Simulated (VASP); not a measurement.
Computed with PBEsol GGA, VASP's PBE PAW potentials (set 64) (plane waves; VASP 6.6.1).

Input for VASP

**INCAR**
```
ALGO = Normal
EDIFF = 1E-6
EDIFFG = -0.01
ENCUT = 620
GGA = PS
IBRION = 2
ISIF = 3
ISMEAR = 0
LASPH = T
LATTICE_CONSTRAINTS = .FALSE. .FALSE. .TRUE.
LCHARG = F
LREAL = F
LWAVE = F
NELM = 100
NSW = 30
PREC = Accurate
SIGMA = 0.05
SYSTEM = SiC
```

**POSCAR**
```
SiC
1
    4.3600000000     0.0000000000     0.0000000000
    0.0000000000     3.0829860000     0.0000000000
    0.0000000000     0.0000000000     3.0804894068
Si C
2 2
Direct
  0.0000000000   0.0000000000   0.0000000000
  0.5000000000   0.5000000000   0.5000000000
  0.2500000000   1.0000000000   0.5000000000
  0.7500000000   0.5000000000   1.0000000000
```

KPOINTS:
```
Automatic mesh
0
Gamma
5 7 7
0 0 0
```

POTCAR, in this order: Si C (PBE.64 set). Program: vasp_std.

What VASP printed:

File OSZICAR:
```
       N       E                     dE             d eps       ncg     rms          rms(c)
DAV:   1     0.404067810892E+02    0.40407E+02   -0.82575E+03  1152   0.135E+03
DAV:   2    -0.321049234628E+02   -0.72512E+02   -0.66804E+02  1656   0.202E+02
DAV:   3    -0.353835517951E+02   -0.32786E+01   -0.32604E+01  1484   0.430E+01
DAV:   4    -0.354222059613E+02   -0.38654E-01   -0.38626E-01  1436   0.536E+00
DAV:   5    -0.354228535511E+02   -0.64759E-03   -0.64742E-03  1468   0.657E-01    0.123E+01
DAV:   6    -0.319783040306E+02    0.34445E+01   -0.98470E+00  1440   0.200E+01    0.564E+00
DAV:   7    -0.318609134288E+02    0.11739E+00   -0.94663E-01  1524   0.644E+00    0.239E+00
DAV:   8    -0.318333979155E+02    0.27516E-01   -0.58670E-02  1344   0.174E+00    0.506E-01
DAV:   9    -0.318309758115E+02    0.24221E-02   -0.74565E-03  1404   0.616E-01    0.125E-01
DAV:  10    -0.318310763721E+02   -0.10056E-03   -0.49197E-04  1416   0.170E-01    0.561E-02
DAV:  11    -0.318310769741E+02   -0.60202E-06   -0.37769E-05  1456   0.542E-02    0.128E-02
DAV:  12    -0.318310773736E+02   -0.39942E-06   -0.26456E-06  1284   0.118E-02
   1 F= -.31831077E+02 E0= -.31831077E+02  d E =-.318311E+02
       N       E                     dE             d eps       ncg     rms          rms(c)
DAV:   1    -0.318310907183E+02   -0.13744E-04   -0.15901E-03  1420   0.347E-01    0.241E-02
DAV:   2    -0.318310813978E+02    0.93205E-05   -0.53993E-05  1440   0.627E-02    0.131E-02
DAV:   3    -0.318310753267E+02    0.60711E-05   -0.12630E-05  1456   0.303E-02    0.223E-03
DAV:   4    -0.318310753134E+02    0.13329E-07   -0.15640E-06  1100   0.974E-03
   2 F= -.31831075E+02 E0= -.31831075E+02  d E =0.206020E-05
       N       E                     dE             d eps       ncg     rms          rms(c)
DAV:   1    -0.318310889352E+02   -0.13609E-04   -0.43177E-04  1388   0.180E-01    0.128E-02
DAV:   2    -0.318310866062E+02    0.23291E-05   -0.14707E-05  1404   0.328E-02    0.718E-03
DAV:   3    -0.318310851590E+02    0.14472E-05   -0.34652E-06  1380   0.160E-02    0.118E-03
DAV:   4    -0.318310851816E+02   -0.22611E-07   -0.41762E-07   704   0.515E-03
   3 F= -.31831085E+02 E0= -.31831085E+02  d E =-.780804E-05
```

### OUTCAR
```
------------------------ aborting loop because EDIFF is reached ----------------------------------------
  FORCE on cell =-STRESS in cart. coord.  units (eV):
  Direction    XX          YY          ZZ          XY          YZ          ZX
  --------------------------------------------------------------------------------------
  Total       -0.0678739     -0.0634752      0.0028666      0.0000000      0.0000000      0.0000000
  in kB       -2.6255608     -2.4554042      0.1108873      0.0000000      0.0000000      0.0000000
  external PRESSURE =      -1.6566926 kB  Pullay stress =       0.0000000 kB
  volume of cell :       41.42
      direct lattice vectors                 reciprocal lattice vectors
     4.360000000  0.000000000  0.000000000     0.229357798  0.000000000  0.000000000
     0.000000000  3.082986000  0.000000000     0.000000000  0.324360863  0.000000000
     0.000000000  0.000000000  3.081296107     0.000000000  0.000000000  0.324538754
  FREE ENERGIE OF THE ION-ELECTRON SYSTEM (eV)
  ---------------------------------------------------
  free  energy   TOTEN  =       -31.8310851816 eV

  energy  without entropy=      -31.8310851816  energy(sigma->0) =      -31.83108518

 reached required accuracy - stopping structural energy minimisation
```
(Selected blocks of OUTCAR.)

### CONTCAR
```
SiC
   1.00000000000000
     4.3600000000000003    0.0000000000000000    0.0000000000000000
     0.0000000000000000    3.0829860000000000    0.0000000000000000
     0.0000000000000000    0.0000000000000000    3.0812961072946350
  Si              C
     2     2
Direct
     0.9999633522277592    0.0000000000000000    0.0000000000000000
     0.4999633522277592    0.5000000000000000    0.5000000000000000
     0.2500366477722408    0.0000000000000000    0.5000000000000000
     0.7500366477722408    0.5000000000000000    0.0000000000000000
```

The compound is SiC in the zinc blende structure. This cell is a film held at an in-plane strain of +0 % and +0 %. Symmetry was kept, so distortions that lower it aren't found.
